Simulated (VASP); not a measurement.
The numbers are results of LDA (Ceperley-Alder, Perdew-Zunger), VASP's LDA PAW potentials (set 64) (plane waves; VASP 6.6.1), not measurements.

A VASP calculation is set up with these files.

### POSCAR
```
HgS
1.0
  0.0000000000   2.7372638443   2.7372638443
  2.7372638443   0.0000000000   2.7372638443
  2.7372638443   2.7372638443   0.0000000000
Hg S
1 1
Cart
  0.0000000000   2.7372638443   2.7372638443
  1.3686319222   1.3686319222   1.3686319222
```

INCAR:
```
! general
SYSTEM =HgS
PREC   =Accurate
ENCUT  =500
LREAL  =.FALSE.
LASPH  =.TRUE.

! electronic loop
EDIFF  =1E-6
NELM   =100
ALGO   =Normal
LMAXMIX=6

! smearing
ISMEAR =1
SIGMA  =0.1

! ions
IBRION =2
NSW    =40
ISIF   =3
EDIFFG =-0.02
PSTRESS=200

! output
LWAVE  =.FALSE.
LCHARG =.FALSE.
```

**KPOINTS**
```
Automatic mesh
0
Gamma
12 12 12
0 0 0
```

POTCAR, in this order: Hg S (LDA.64 set). Program: vasp_std.

Problem. What will the output report for the number of irreducible k-points (NKPTS), largest plane-wave count, number of space-group operations, FFT grid (NGX, NGY, NGZ)?

Solution. 
```json
{
 "number of irreducible k-points (NKPTS)": "72",
 "largest_plane_wave_count": "1056",
 "number_of_space_group_operations": "24",
 "FFT grid (NGX, NGY, NGZ)": "28 × 28 × 28"
}
```

The compound is HgS in the zinc blende structure, metacinnabar; cinnabar is the stable form. It was relaxed first under an external pressure of 20 GPa.
